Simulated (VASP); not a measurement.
OSZICAR of a VASP run on Na2Te (space group Fm-3m):

### OSZICAR
```
       N       E                     dE             d eps       ncg     rms          rms(c)
DAV:   1     0.123310232004E+03    0.12331E+03   -0.87549E+03   456   0.113E+03
DAV:   2    -0.158965095686E+01   -0.12490E+03   -0.12368E+03   472   0.312E+02
DAV:   3    -0.923882963867E+01   -0.76492E+01   -0.76355E+01   562   0.868E+01
DAV:   4    -0.936550651652E+01   -0.12668E+00   -0.12664E+00   508   0.118E+01
DAV:   5    -0.936976085344E+01   -0.42543E-02   -0.42543E-02   606   0.211E+00    0.243E+00
DAV:   6    -0.906743782452E+01    0.30232E+00   -0.47386E-01   474   0.405E+00    0.152E+00
DAV:   7    -0.901671536652E+01    0.50722E-01   -0.24411E-01   514   0.240E+00    0.888E-01
DAV:   8    -0.902142985665E+01   -0.47145E-02   -0.12309E-02   454   0.112E+00    0.181E-01
DAV:   9    -0.902124704610E+01    0.18281E-03   -0.61385E-04   568   0.291E-01    0.777E-02
DAV:  10    -0.902153063189E+01   -0.28359E-03   -0.48355E-04   460   0.183E-01    0.222E-02
DAV:  11    -0.902153877234E+01   -0.81405E-05   -0.54121E-05   484   0.809E-02    0.685E-03
DAV:  12    -0.902154177246E+01   -0.30001E-05   -0.66091E-06   484   0.163E-02    0.309E-03
DAV:  13    -0.902154199410E+01   -0.22163E-06   -0.26522E-07   550   0.365E-03    0.199E-03
DAV:  14    -0.902154198634E+01    0.77528E-08   -0.12761E-07   374   0.135E-03
   1 F= -.90215420E+01 E0= -.90215420E+01  d E =0.000000E+00
```

Q: Which electronic solver shows in the log?

A: It is blocked Davidson (ALGO = Normal, or the opening steps of other solvers). The INCAR had ALGO = Normal.

Q: Can the final energy be trusted as converged?

A: The run converged. It stopped with EDIFF = 1E-7, NELM = 100 (PBEsol GGA, plane waves, VASP's PBE PAW potentials (set 64)).

The structure comes from a computed database's Na2Te entry (Fm-3m); how it stands against other phases isn't given here. It was relaxed first.
